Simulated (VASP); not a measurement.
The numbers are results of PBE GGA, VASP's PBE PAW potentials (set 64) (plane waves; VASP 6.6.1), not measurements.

VASP input:

INCAR:
```
SYSTEM = Al35N35Si
PREC = Normal
ENCUT = 400
EDIFF = 1E-6
NELM = 100
ALGO = Fast
LREAL = Auto
LASPH = .TRUE.
ISMEAR = 0
SIGMA = 0.05
GGA = PE
LWAVE = .TRUE.
LCHARG = .FALSE.
NELMIN = 4
ISYM = 0
NELECT = 283.0
ISPIN = 2
NUPDOWN = 3
MAGMOM = 71*0.0423
LORBIT = 11
LHYPERFINE = .TRUE.
```

File KPOINTS:
```
Automatic mesh
0
Gamma
1 1 1
0 0 0
```

### POSCAR
```
Al35N35Si
10.0192030
  0.4684272449  -0.8113397860   0.0000000000
  0.4684272449   0.8113397860   0.0000000000
  0.0000000000   0.0000000000   0.9999999616
Al N Si
35 35 1
Direct
  0.2216328854   0.1125663059   0.2492104196
  0.1108075240   0.2209109031   0.9938491454
  0.2234806236   0.1100608801   0.7506418791
  0.0994076785   0.2198129917   0.5036602544
  0.2206532906   0.4415315924   0.2346071645
  0.1112687747   0.5559418688   0.9947933350
  0.2216913825   0.4445264960   0.7437466883
  0.0988644208   0.5469849378   0.5066401662
  0.2216566648   0.7746906366   0.2494686533
  0.1119417649   0.8891930105   0.0018949226
  0.2235326320   0.7806760116   0.7518114969
  0.1118768606   0.8891859836   0.4997317152
  0.5550711230   0.1106940236   0.2505726428
  0.4446004312   0.2219406450   0.0007674901
  0.5556613552   0.1110734983   0.7506227761
  0.4416779068   0.2220942282   0.5011828898
  0.5543322760   0.4458711912   0.2479109073
  0.4455498009   0.5559438155   0.9954623547
  0.5596875280   0.4428591198   0.7513943461
  0.5543219643   0.7746676365   0.2476514687
  0.4446807406   0.8891104379   0.0011367456
  0.5596686640   0.7833649256   0.7513603481
  0.4415963734   0.8860165831   0.5013518255
  0.8879123491   0.1105533633   0.2473409823
  0.7770017906   0.2216673856   0.0004669157
  0.8875771685   0.1110581601   0.7512338358
  0.7755069061   0.2211364142   0.5000494026
  0.8884000657   0.4434679160   0.2479035550
  0.7780237607   0.5558481740   0.0010335979
  0.8871753183   0.4431634612   0.7524956129
  0.7812634047   0.5593283291   0.5017407897
  0.8895445888   0.7778736446   0.2494830419
  0.7779598401   0.8885471374   0.0004876395
  0.8907738043   0.7787156823   0.7517034429
  0.7813437124   0.8885227888   0.5014064861
  0.2203452899   0.1172697040   0.4416409177
  0.1083027964   0.2179760696   0.1845233528
  0.2234929126   0.1101583672   0.9409377339
  0.1109105642   0.2202913725   0.6937244456
  0.1096182116   0.5551038598   0.1863203749
  0.2240295793   0.4449972791   0.9362398903
  0.1101547838   0.5580729334   0.6962153780
  0.2201519889   0.7689587426   0.4419042143
  0.1124940281   0.8889844401   0.1937136967
  0.2235132520   0.7796546606   0.9420163539
  0.1120965514   0.8894552792   0.6903449992
  0.5516306180   0.1090660860   0.4421149048
  0.4448944335   0.2234593935   0.1934461067
  0.5551293803   0.1107640141   0.9420009571
  0.4451671542   0.2229126424   0.6909837759
  0.5543140545   0.4523191590   0.4454745935
  0.4456049609   0.5558168622   0.1855574844
  0.5561912475   0.4439253579   0.9404169007
  0.4530813559   0.5598210223   0.6861473237
  0.5541709316   0.7685032498   0.4450871566
  0.4449265646   0.8877829212   0.1936533988
  0.5560138893   0.7785638969   0.9403480979
  0.4450099655   0.8887888333   0.6912355194
  0.8818043808   0.1059216521   0.4387425263
  0.7765820098   0.2213782840   0.1913568069
  0.8871546025   0.1102132932   0.9408785469
  0.7773999255   0.2222037721   0.6912028821
  0.8821342591   0.4427429243   0.4392428201
  0.7766746380   0.5552846319   0.1924259233
  0.8873719106   0.4434777131   0.9420701226
  0.7796863328   0.5566978564   0.6916484987
  0.8906436687   0.7785740452   0.4411397725
  0.7763856167   0.8871899759   0.1919727654
  0.8898519523   0.7781030991   0.9427378062
  0.7796238841   0.8895770904   0.6913008101
  0.4589929298   0.5630113358   0.5068822048
```

POTCAR, in this order: Al N Si (PBE.64 set). Program: vasp_gam. Read from the step before: WAVECAR.

Output of the run:

**OSZICAR**
```
       N       E                     dE             d eps       ncg     rms          rms(c)
DAV:   1    -0.525148494717E+03   -0.52515E+03   -0.10814E-05   872   0.879E-03    0.325E-03
RMM:   2    -0.525148494378E+03    0.33860E-06   -0.18665E-06   462   0.334E-03    0.199E-03
RMM:   3    -0.525148494345E+03    0.33977E-07   -0.11902E-06   556   0.201E-03    0.992E-04
RMM:   4    -0.525148494351E+03   -0.62446E-08   -0.17165E-07   415   0.891E-04
   1 F= -.52514849E+03 E0= -.52514849E+03  d E =-.641554E-13  mag=     3.0000
```

OUTCAR:
```
------------------------ aborting loop because EDIFF is reached ----------------------------------------
  FORCE on cell =-STRESS in cart. coord.  units (eV):
  Direction    XX          YY          ZZ          XY          YZ          ZX
  --------------------------------------------------------------------------------------
  Total      -17.4239808    -22.3050314    -25.1401619     -4.5284615     -0.5065725      2.1494035
  in kB      -36.5160288    -46.7454123    -52.6870917     -9.4904507     -1.0616412      4.5045780
  external PRESSURE =     -45.3161776 kB  Pullay stress =       0.0000000 kB
  volume of cell :      764.49
      direct lattice vectors                 reciprocal lattice vectors
     4.693267657 -8.128978018  0.000000000     0.106535582 -0.061508347  0.000000000
     4.693267657  8.128978018  0.000000000     0.106535582  0.061508347  0.000000000
     0.000000000  0.000000000 10.019202616     0.000000000  0.000000000  0.099808342
 POSITION                                       TOTAL-FORCE (eV/Angst)
 -----------------------------------------------------------------------------------
      1.56849     -0.88660      2.49689        -0.000096      0.006888     -0.004233
      1.55684      0.89503      9.95758        -0.007683     -0.005994      0.005875
      1.56540     -0.92199      7.52083         0.004202      0.005624     -0.002900
      1.49819      0.97877      5.04627         0.005288      0.008510      0.003212
      3.10781      1.79551      2.35058         0.006921      0.013866      0.002956
      3.13140      3.61474      9.96704        -0.006887      0.014042      0.011180
      3.12674      1.81142      7.45175         0.003311      0.004112     -0.006240
      3.03114      3.64276      5.07613        -0.012212     -0.009214     -0.005148
      4.67612      4.49560      2.49948        -0.004920     -0.006730     -0.000592
      4.69859      6.31826      0.01899         0.011649      0.002589     -0.003444
      4.71302      4.52901      7.53255        -0.012462     -0.007333     -0.013825
      4.69826      6.31873      5.00691        -0.001848     -0.005558      0.000864
      3.12461     -3.61233      2.51054        -0.013086      0.010424     -0.021663
      3.12826     -1.81000      0.00769        -0.001867      0.001541      0.008294
      3.12917     -3.61404      7.52064         0.006981      0.007191     -0.001573
      3.11526     -1.78499      5.02145         0.004782      0.004108      0.001909
      4.69422     -0.88168      2.48387        -0.005064     -0.010523      0.008617
      4.70028      0.89739      9.97374         0.007194     -0.013040      0.019480
      4.70522     -0.94970      7.52837         0.016971     -0.002551     -0.003580
      6.23730      1.79119      2.48127        -0.004959      0.008668      0.003852
      6.25984      3.61276      0.01139         0.010266      0.003580      0.000626
      6.30322      1.81842      7.52803         0.018126     -0.006569     -0.001790
      6.23084      3.61268      5.02315        -0.005695     -0.001076     -0.001386
      4.68607     -6.31913      2.47816        -0.012633      0.002937      0.004564
      4.68702     -4.51430      0.00468        -0.012362      0.000784     -0.009129
      4.68686     -6.31231      7.52676         0.005541      0.001235     -0.006572
      4.67751     -4.50647      5.01010         0.001464     -0.003227      0.005577
      6.25081     -3.61684      2.48380        -0.005465      0.010257     -0.000573
      6.26022     -1.80606      0.01036         0.008609     -0.003965      0.002402
      6.24364     -3.60936      7.53941         0.003903      0.001072     -0.014210
      6.29176     -1.80411      5.02704         0.003388     -0.011390      0.003484
      7.82564     -0.90777      2.49962        -0.005892     -0.003540     -0.010064
      7.82136      0.89896      0.00489         0.018187     -0.009583      0.006787
      7.83536     -0.91092      7.53147         0.013370     -0.009775     -0.002085
      7.83713      0.87126      5.02369         0.010010      0.006590      0.006670
      1.58452     -0.83790      4.42489        -0.000304      0.006690      0.002791
      1.53131      0.89153      1.84878        -0.008336      0.004069      0.000625
      1.56591     -0.92129      9.42745         0.012499      0.014387      0.005682
      1.55442      0.88915      6.95057        -0.009831     -0.003345      0.006299
      3.11972      3.62134      1.86678        -0.013306      0.011924     -0.004049
      3.13992      1.79624      9.38038         0.010090     -0.001153      0.010404
      3.13617      3.64112      6.97552         0.003193     -0.004748     -0.009354
      4.64216      4.46124      4.42753         0.000541      0.002214      0.000476
      4.70021      6.31207      1.94086        -0.004567      0.004851      0.001342
      4.70814      4.52086      9.43825        -0.006505     -0.027825      0.002132
      4.70055      6.31913      6.91671         0.013691     -0.002640     -0.002848
      3.10083     -3.59760      4.42964         0.000293     -0.004450      0.007145
      3.13676     -1.80004      1.93818        -0.012254      0.000534     -0.005348
      3.12522     -3.61224      9.43810        -0.012144      0.002707     -0.000999
      3.13548     -1.80670      6.92311         0.005081     -0.005864      0.007080
      4.72440     -0.82911      4.46330        -0.009508      0.018496      0.003669
      4.69994      0.89591      1.85914        -0.002060      0.010747     -0.003774
      4.69381     -0.91261      9.42223         0.008947      0.011505      0.003206
      4.75382      0.86768      6.87465         0.009159     -0.003614      0.001557
      6.20766      1.74230      4.45942        -0.001854      0.000184      0.002189
      6.25476      3.59997      1.94025        -0.013386     -0.004299     -0.001362
      6.26353      1.80910      9.42154        -0.005013     -0.011960      0.004399
      6.25987      3.60747      6.92563         0.001960     -0.006808     -0.003048
      4.63566     -6.30713      4.39585        -0.012503      0.003148      0.006335
      4.68369     -4.51324      1.91724        -0.013140      0.004978      0.011772
      4.68091     -6.31574      9.42685         0.005661     -0.011820     -0.002157
      4.69141     -4.51318      6.92530        -0.004811     -0.003674     -0.012519
      6.21800     -3.57180      4.40086        -0.005256      0.007912     -0.000573
      6.25124     -1.79967      1.92795         0.000657      0.000538      0.002582
      6.24603     -3.60841      9.43879         0.007406     -0.000605     -0.007415
      6.27201     -1.81267      6.92977        -0.000600      0.011047     -0.003931
      7.83409     -0.91101      4.41987        -0.000002     -0.002162      0.006335
      7.80761      0.90073      1.92341         0.000314     -0.000782      0.002310
      7.82816     -0.90840      9.44548        -0.004651      0.001661     -0.013595
      7.83401      0.89381      6.92628         0.004218     -0.005441     -0.000999
      4.79654      0.84556      5.07856         0.009292     -0.020353     -0.003702
 -----------------------------------------------------------------------------------
    total drift:                                0.018815      0.000003      0.052010
  FREE ENERGIE OF THE ION-ELECTRON SYSTEM (eV)
  ---------------------------------------------------
  free  energy   TOTEN  =      -525.1484943508 eV

  energy  without entropy=     -525.1484943508  energy(sigma->0) =     -525.14849435

 total charge

# of ion       s       p       d       tot
------------------------------------------
    1        0.358   0.428   0.000   0.786
    2        0.360   0.432   0.000   0.792
    3        0.360   0.434   0.000   0.795
    4        0.371   0.386   0.000   0.757
    5        0.382   0.413   0.000   0.795
    6        0.359   0.430   0.000   0.789
    7        0.352   0.418   0.000   0.770
    8        0.373   0.390   0.000   0.763
    9        0.358   0.428   0.000   0.786
   10        0.359   0.431   0.000   0.790
   11        0.361   0.435   0.000   0.796
   12        0.357   0.415   0.000   0.772
   13        0.359   0.430   0.000   0.789
...
```
(Selected blocks of OUTCAR.)

At this cut-off the stress carries a Pulay error, which pulls relaxed volumes low. The cell is charged, with a uniform compensating background.  The supercell is sampled at Γ alone, which is coarse: total energies, pressure and levels can be off, energies of defects by several tenths of an eV.

The cell is a supercell with a defect, built from AlN (wurtzite): Si_Al-vac_N, charge +1. NUPDOWN = 3 holds it in a high-spin state with three unpaired electrons (a quartet). This is an excited state, not the ground state: the highest filled spin-up level (9.29 eV) lies above the lowest empty spin-down level (6.91 eV). The energy, forces and geometry belong to this state.
